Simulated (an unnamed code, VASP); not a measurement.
## One calculation of Ti3AgN, two programs

```
Ag N Ti
1.0
     4.12968    0.00000    0.00000
     0.00000    4.12968    0.00000
     0.00000    0.00000    4.12968
Ag N Ti
1 1 3
Direct
  0.00000 0.00000 0.00000
  0.50000 0.50000 0.50000
  0.00000 0.50000 0.50000
  0.50000 0.00000 0.50000
  0.50000 0.50000 0.00000
```

Alike in both runs: functional r2SCAN; k mesh 5 × 5 × 5; no spin polarisation.

The unnamed code relaxed the structure, and its values are those at the end. VASP's run is a single point on that final structure, the one shown.

```csv
,VASP,unnamed code
version,VASP 6.6.1,unnamed code
potentials or method,"VASP PAW PBE potentials, release 64 (Ag, N, Ti_sv)",PAW plane waves
plane-wave cutoff (eV),520,500
occupations,"methfessel-paxton of order 1, width 0.05 eV","cold, width 0.05 eV"
valence electrons in the cell,52,60
```

VASP gave:

```
gap on the k mesh at the Fermi level (eV) : none
pressure (GPa)                            : 0.7
```

Task: Which values does the unnamed code return?

Result: gap on the k mesh at the Fermi level (eV): none; pressure (GPa): 0.0.

A gap of «none» marks a metal or a gap that the smearing closes. The two sets of potentials don't hold the same shells in valence.

Caveats: the PAW data sets were made with another functional, which shifts forces and pressure a little (VASP).

Run times:

|  | unnamed code | VASP |
| --- | --- | --- |
| wall time | 21 s | not given |
| run on | 1 thread | 1 core |
| processor | Intel Xeon Platinum 8259CL (Skylake/Cascade Lake) | AMD EPYC 9R45 (Zen 5) |
| launch command | `dft run input.yaml --threads 1 --pin off --max-ram 2560MiB --backend cpu --events-out ev --progress --plain --runs-dir out` | `mpirun -np 1 vasp_std > vasp.out` |

Each time is that of a single run on a shared host, so it is rough. The unnamed code's time covers its whole relaxation, of 5 steps. The unnamed code was a development build.
